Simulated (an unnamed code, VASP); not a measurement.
# LaYO2F2: VASP beside the unnamed code, part 2 of 2

Wanted: the spread between two codes on one cell, functional and k mesh. The cell is generated by rule, not measured, and may not be a known phase. The cell is taken from a series of runs on this material, whose earlier steps may have relaxed, scaled, displaced or heated it; both programs get it as it stands.

VASP 6.6.1 and the unnamed code.

So far: The starting structure; the unnamed code: relaxation of cell and atoms, PBEsol.

## 3. VASP: relaxation of cell and atoms, PBEsol

Level of this step: PBEsol; plane waves and PAW (La, Y_sv, O, F); invented cell (VASP).

The same cell, functional and mesh now go to VASP, with its own data sets.

Lines of VASP's logs that name or quote its potential files are left out.

INCAR reads:

```
SYSTEM = LaYO2F2
PREC = Accurate
ENCUT = 600
EDIFF = 1E-07
NELM = 200
ISMEAR = 0
SIGMA = 0.01
LREAL = .FALSE.
ALGO = Normal
GGA = PS
NBANDS = 30
LASPH = .TRUE.
LORBIT = 11
LWAVE = .FALSE.
LCHARG = .FALSE.
ISIF = 3
IBRION = 2
NSW = 80
EDIFFG = -0.005
GGA_COMPAT = .FALSE.
NELMIN = 4
EFERMI = MIDGAP
LMAXMIX = 6
KPAR = 2
```

POSCAR reads:

```
LaYO2F2
1.0
    1.9507030000      1.1262390000      6.4542200000
   -1.9507030000      1.1262390000      6.4542200000
    0.0000000000     -2.2524780000      6.4542200000
La Y O F
1 1 2 2
Direct
    0.2586718974      0.2586718974      0.2586718974
    0.7418856707      0.7418856707      0.7418856707
    0.3818221773      0.3818221773      0.3818221773
    0.6264873731      0.6264873731      0.6264873731
    0.1253279250      0.1253279250      0.1253279250
    0.8658051631      0.8658051631      0.8658051631
```

KPOINTS reads:

```
Automatic mesh
0
Gamma
6 6 6
0 0 0
```

The projector-augmented-wave data sets are La, Y_sv, O and F (PBE family, release 64).

Started as:

```
$ mpirun -np 2 vasp_std
```

Numbers of over 12 decimals in the logs are rounded to 6 here.

What it wrote:

```text
[banner, memory and clock lines left out]
running    2 mpi-ranks, on    1 nodes
 distrk:  each k-point on    1 cores,    2 groups
 distr:  one band on    1 cores,    1 groups

 POSCAR found type information on POSCAR LaY O F
 POSCAR found :  4 types and       6 ions
|                                                                             |
|               ----> ADVICE to this user running VASP <----                  |
|                                                                             |
|     You enforced a specific xc type in the INCAR file but a different       |
|     [... a line on the potential file left out ...]
|     I HOPE YOU KNOW WHAT YOU ARE DOING!                                     |
|                                                                             |

 LDA part: xc-table for (Slater+PW92), standard interpolation
 POSCAR, INCAR and KPOINTS ok, starting setup
 FFT: planning ... GRIDC
 FFT: planning ... GRID_SOFT
 FFT: planning ... GRID
 WAVECAR not read
 entering main loop
       N       E                     dE             d eps       ncg     rms          rms(c)
DAV:   1     0.580189212075E+03    0.58019E+03   -0.24319E+04  2094   0.257E+03
DAV:   2     0.788272400072E+02   -0.50136E+03   -0.44417E+03  2194   0.494E+02
DAV:   3    -0.430183241656E+02   -0.12185E+03   -0.11440E+03  2666   0.209E+02
DAV:   4    -0.555265474213E+02   -0.12508E+02   -0.12433E+02  3190   0.616E+01
DAV:   5    -0.563467557255E+02   -0.82021E+00   -0.81956E+00  3064   0.157E+01    0.316E+01
DAV:   6    -0.499929295414E+02    0.63538E+01   -0.40918E+01  2768   0.382E+01    0.298E+01
DAV:   7    -0.499735839377E+02    0.19346E-01   -0.35827E+00  3016   0.146E+01    0.185E+01
DAV:   8    -0.499438178149E+02    0.29766E-01   -0.17227E+00  3192   0.965E+00    0.345E+00
DAV:   9    -0.498873721068E+02    0.56446E-01   -0.40164E-01  3088   0.415E+00    0.138E+00
DAV:  10    -0.498862955337E+02    0.10766E-02   -0.11558E-01  2992   0.257E+00    0.450E-01
DAV:  11    -0.498852769634E+02    0.10186E-02   -0.13596E-02  2904   0.862E-01    0.178E-01
DAV:  12    -0.498855163518E+02   -0.23939E-03   -0.18874E-03  3158   0.270E-01    0.117E-01
DAV:  13    -0.498856570666E+02   -0.14071E-03   -0.39483E-04  3460   0.163E-01    0.489E-02
DAV:  14    -0.498857572988E+02   -0.10023E-03   -0.19000E-04  2680   0.835E-02    0.192E-02
DAV:  15    -0.498857803776E+02   -0.23079E-04   -0.11522E-04  3296   0.742E-02    0.208E-02
DAV:  16    -0.498857821626E+02   -0.17850E-05   -0.21485E-05  3048   0.316E-02    0.114E-02
DAV:  17    -0.498857823532E+02   -0.19061E-06   -0.12694E-05  2952   0.249E-02    0.308E-03
DAV:  18    -0.498857826031E+02   -0.24987E-06   -0.30835E-06  3452   0.105E-02    0.257E-03
DAV:  19    -0.498857827408E+02   -0.13765E-06   -0.78434E-07  2656   0.537E-03    0.553E-04
DAV:  20    -0.498857827870E+02   -0.46283E-07   -0.81518E-08  1608   0.307E-03
   1 F= -.49885783E+02 E0= -.49885783E+02  d E =-.498858E+02
[...]
2 F= -.49885793E+02 E0= -.49885793E+02  d E =-.990125E-05
[...]
3 F= -.49885793E+02 E0= -.49885793E+02  d E =-.104458E-04
 curvature:  -0.39 expect dE=-0.269E-05 dE for cont linesearch -0.747E-08
 trial: gam= 0.27768 g(F)=  0.301E-05 g(S)=  0.388E-05 ort =-0.724E-06 (trialstep = 0.956E+00)
 search vector abs. value=  0.860E-05
 bond charge predicted
       N       E                     dE             d eps       ncg     rms          rms(c)
DAV:   1    -0.498858022786E+02   -0.90105E-05   -0.16964E-03  2462   0.276E-01    0.329E-02
DAV:   2    -0.498857979355E+02    0.43431E-05   -0.10579E-04  2484   0.736E-02    0.138E-02
DAV:   3    -0.498857966078E+02    0.13277E-05   -0.10535E-05  3292   0.243E-02    0.575E-03
DAV:   4    -0.498857965775E+02    0.30309E-07   -0.25104E-06  3432   0.122E-02    0.498E-03
DAV:   5    -0.498857967088E+02   -0.13137E-06   -0.37709E-07  2212   0.350E-03    0.313E-03
DAV:   6    -0.498857969272E+02   -0.21838E-06   -0.93594E-08  1544   0.374E-03    0.747E-04
DAV:   7    -0.498857969979E+02   -0.70680E-07   -0.46128E-08  1284   0.318E-03
   4 F= -.49885797E+02 E0= -.49885797E+02  d E =-.376510E-05
 trial-energy change:   -0.000004  1 .order   -0.000004   -0.000006   -0.000001
 step:   1.1543(harm=  1.1543)  dis= 0.00047  next Energy=   -49.885797 (dE=-0.386E-05)
 reached required accuracy - stopping structural energy minimisation
```

Parts of OUTCAR (step 3):

```text
ion  position               nearest neighbor table
   1  0.259  0.259  0.259-   4 2.35   4 2.35   4 2.35   3 2.38   6 2.53   6 2.53   6 2.53   5 2.58
                             2 3.67   2 3.67   2 3.67
   2  0.742  0.742  0.742-   4 2.23   3 2.31   3 2.31   3 2.31   6 2.40   5 2.45   5 2.45   5 2.45
                             1 3.67   1 3.67   1 3.67
   3  0.382  0.382  0.382-   2 2.31   2 2.31   2 2.31   1 2.38
   4  0.626  0.626  0.626-   2 2.23   1 2.35   1 2.35   1 2.35
   5  0.125  0.125  0.125-   2 2.45   2 2.45   2 2.45   1 2.58
   6  0.866  0.866  0.866-   2 2.40   1 2.53   1 2.53   1 2.53

  LATTYP: Found a trigonal (rhomboedric) cell.
 ALAT       =     6.8359792486
 COS(alpha) =     0.8371413308

 Subroutine GETGRP returns: Found  6 space group operations
 (whereof  6 operations were pure point group operations)

The static configuration has the point symmetry C_3v.

 Found     32 irreducible k-points:

   k-points           NKPTS =     32   k-points in BZ     NKDIM =     32   number of bands    NBANDS=     30

   dimension x,y,z NGX =    56 NGY =   56 NGZ =   56
   dimension x,y,z NGXF=   112 NGYF=  112 NGZF=  112

   ENCUT  =  600.0 eV  44.10 Ry    6.64 a.u.  13.65 13.65 13.65*2*pi/ulx,y,z

   NELECT =      48.0000    total number of electrons

 k-points in reciprocal lattice and weights: Automatic mesh
   0.00000000  0.00000000  0.00000000       0.005
   0.16666667 -0.00000000  0.00000000       0.028
   0.33333333 -0.00000000  0.00000000       0.028
   0.50000000 -0.00000000 -0.00000000       0.014
   0.16666667  0.16666667  0.00000000       0.028
   0.33333333  0.16666667 -0.00000000       0.056
   0.50000000  0.16666667  0.00000000       0.056
  -0.33333333  0.16666667 -0.00000000       0.056
  -0.16666667  0.16666667  0.00000000       0.028
[...]
-0.33333333  0.50000000  0.33333333       0.028
   0.50000000  0.50000000  0.50000000       0.005

 average (electrostatic) potential at core
       1 -96.9683       2 -34.0982       3 -68.7508       4 -69.2863       5 -74.3885
       6 -74.9127

 E-fermi :   5.7878

 k-point     1 :       0.0000    0.0000    0.0000
  band No.  band energies     occupation
    ...
     20       1.8696      2.00000
     21       1.8696      2.00000
     22       2.5543      2.00000
     23       2.5543      2.00000
     24       3.3036      2.00000
     25       8.5332      0.00000
     26       9.1904      0.00000
     27       9.2774      0.00000
     28       9.2774      0.00000
     29       9.2868      0.00000
    ...

 k-point     2 :       0.1667   -0.0000    0.0000
  band No.  band energies     occupation
    ...
     20       1.9008      2.00000
     21       1.9581      2.00000
     22       2.4872      2.00000
     23       2.6455      2.00000
     24       3.2628      2.00000
     25       8.6843      0.00000
     26       9.1590      0.00000
     27       9.1969      0.00000
     28       9.3314      0.00000
     29       9.3429      0.00000
    ...

 k-point     3 :       0.3333   -0.0000    0.0000
  band No.  band energies     occupation
    ...
     20       1.9750      2.00000
     21       2.2570      2.00000
     22       2.6460      2.00000
     23       2.9370      2.00000
     24       3.2131      2.00000
     25       8.4890      0.00000
     26       9.0840      0.00000
     27       9.1122      0.00000
     28       9.2804      0.00000
     29       9.3352      0.00000
    ...

  Total        0.0003322      0.0003322     -0.0027084      0.0000000     -0.0000000      0.0000000
  in kB        0.0062552      0.0062552     -0.0509981      0.0000000     -0.0000000      0.0000000
  external PRESSURE =      -0.0128292 kB  Pullay stress =       0.0000000 kB

  energy-cutoff  :      600.00
  volume of cell :       85.09
      direct lattice vectors                 reciprocal lattice vectors
     1.950700337  1.126237462  6.455064724     0.256318200  0.147985369  0.051639038
    -1.950700337  1.126237462  6.455064724    -0.256318200  0.147985369  0.051639038
     0.000000000 -2.252474925  6.455064724     0.000000000 -0.295970738  0.051639038

 POSITION                                       TOTAL-FORCE (eV/Angst)
 -----------------------------------------------------------------------------------
      0.00000      0.00000      5.00827         0.000000      0.000000      0.000696
      0.00000      0.00000     14.36681        -0.000000      0.000000     -0.001650
      0.00000      0.00000      7.39485         0.000000      0.000000      0.001036
      0.00000      0.00000     12.13203        -0.000000      0.000000     -0.002572
      0.00000      0.00000      2.42718         0.000000      0.000000      0.003360
      0.00000      0.00000     16.76645        -0.000000     -0.000000     -0.000871
 -----------------------------------------------------------------------------------
    total drift:                                0.000000     -0.000001      0.000431

  FREE ENERGIE OF THE ION-ELECTRON SYSTEM (eV)
  ---------------------------------------------------
  free  energy   TOTEN  =       -49.8857969979 eV

  energy  without entropy=      -49.8857969979  energy(sigma->0) =      -49.88579700

 reached required accuracy - stopping structural energy minimisation

 total charge
# of ion       s       p       d       f       tot
--------------------------------------------------
    1        2.035   5.700   0.649   0.263   8.647
    2        2.160   6.408   0.921   0.137   9.626
    3        1.550   3.463   0.000   0.000   5.013
    4        1.560   3.481   0.000   0.000   5.041
    5        1.729   4.368   0.000   0.000   6.097
    6        1.731   4.370   0.000   0.000   6.101
--------------------------------------------------
tot         10.765  27.789   1.570   0.400  40.524

[... 3 further parts left out ...]
```

## 4. Comparison

Known differences besides the potentials themselves: fixed occupations in the unnamed code, narrow Gaussian smearing in VASP; the cutoff is 1496.63 eV in the unnamed code and 600 eV in VASP; the unnamed code adds a Pulay correction to the stress that steers its cell, VASP none. Total energies have different zeros and are not compared.

The two programs side by side:

| quantity | unnamed code | VASP | difference |
| --- | --- | --- | --- |
| volume (Å³) | 85.09 | 85.09 | +0.00 % |
| edge a after relaxation, in the typed setting (Å) | 6.837 | 6.837 | +0.00 % |

## 5. Outcome

* difference in edge a after relaxation, in the typed setting (relaxation of cell and atoms, PBEsol): 0.0029 %

In words: The difference in edge a after relaxation, in the typed setting is 0.0029 % (relaxation of cell and atoms, PBEsol), within the 1.2 % picked in this series as the mark of a large difference, as far as the stopping tolerances let one tell. 1 further pair of this series is not shown here. Such differences can come from data sets, numerical settings and the points named under the comparisons, not from the functional's error against experiment.

[Lines on the potential files, build, host, timing and source positions are cut from VASP's logs without a mark.]

[Logs are printed without paths, hosts, clocks, repeated set-up lines and the standing remarks that a program may print on its own settings, such as how far it seeks lower states.]

[Hosts, paths, dates, database ids (printed as entryN), source tags and the programs' standing remarks are cut or masked in the printed files.]

[VASP runs that did not converge can be left out without a line of their own.]
